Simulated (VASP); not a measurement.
Level of theory: PBE GGA, VASP's PBE PAW potentials (set 64) (plane waves; VASP).

The input files of a VASP run:

KPOINTS:
```
Automatic mesh
0
Gamma
7 7 7
0 0 0
```

POSCAR:
```
EuS
1
    0.0000000000     2.9379275563     2.9379275563
    2.9379275563     0.0000000000     2.9379275563
    2.9379275563     2.9379275563     0.0000000000
Eu S
1 1
Direct
  0.0000000000   0.0000000000   0.0000000000
  0.5000000000   0.5000000000   0.5000000000
```

**INCAR**
```
! general
SYSTEM  = EuS
PREC    = Accurate
ENCUT   = 530   ! plane-wave cut-off (eV)
LREAL   = F   ! projection in real space or not
LASPH   = T

! electronic loop
EDIFF   = 1E-7   ! SCF stop (eV)
NELM    = 100   ! most electronic steps
ALGO    = Normal   ! blocked Davidson
LMAXMIX = 6

! smearing
ISMEAR  = 0
SIGMA   = 0.05

! functional
GGA     = PE   ! PBE

! ions
IBRION  = 6   ! finite differences
NSW     = 1   ! most ionic steps
ISIF    = 3
POTIM   = 0.015   ! step
NFREE   = 2

! output
LWAVE   = F
LCHARG  = F
```

POTCAR, in this order: Eu_2 S (PBE.64 set). Program: vasp_std.

What VASP printed:

**OUTCAR**
```


   1 f  =    5.174637 THz    32.513204 2PiTHz  172.607315 cm-1    21.400570 meV

   2 f  =    5.174637 THz    32.513204 2PiTHz  172.607315 cm-1    21.400570 meV

   3 f  =    5.174637 THz    32.513204 2PiTHz  172.607315 cm-1    21.400570 meV

   4 f/i=    0.008170 THz     0.051332 2PiTHz    0.272515 cm-1     0.033788 meV

   5 f/i=    0.008170 THz     0.051332 2PiTHz    0.272515 cm-1     0.033788 meV

   6 f/i=    0.008170 THz     0.051332 2PiTHz    0.272515 cm-1     0.033788 meV

 ELASTIC MODULI CONTR FROM IONIC RELAXATION (kBar)
 Direction    XX          YY          ZZ          XY          YZ          ZX
 --------------------------------------------------------------------------------
 XX           0.0000      0.0000      0.0000      0.0000      0.0000      0.0000
 YY           0.0000      0.0000      0.0000      0.0000      0.0000      0.0000
 ZZ           0.0000      0.0000      0.0000      0.0000      0.0000      0.0000
 XY           0.0000      0.0000      0.0000      0.0000      0.0000      0.0000
 YZ           0.0000      0.0000      0.0000      0.0000      0.0000      0.0000
 ZX           0.0000      0.0000      0.0000      0.0000      0.0000      0.0000
 --------------------------------------------------------------------------------

 TOTAL ELASTIC MODULI (kBar)
 Direction    XX          YY          ZZ          XY          YZ          ZX
 --------------------------------------------------------------------------------
 XX        1386.4531    174.7344    174.7344      0.0000      0.0000      0.0000
 YY         174.7344   1386.4531    174.7344     -0.0000      0.0000     -0.0000
 ZZ         174.7344    174.7344   1386.4531     -0.0000     -0.0000     -0.0000
 XY           0.0000     -0.0000     -0.0000    275.0246      0.0000      0.0000
 YZ           0.0000      0.0000     -0.0000      0.0000    275.0246      0.0000
 ZX           0.0000     -0.0000     -0.0000      0.0000      0.0000    275.0246
 --------------------------------------------------------------------------------
```
(Selected blocks of OUTCAR.)

The 4f electrons are frozen in the core of the lanthanide potential, so 4f levels, which can set the real gap, and their magnetism are missing.

The compound is EuS in the rock salt structure. It was relaxed first.
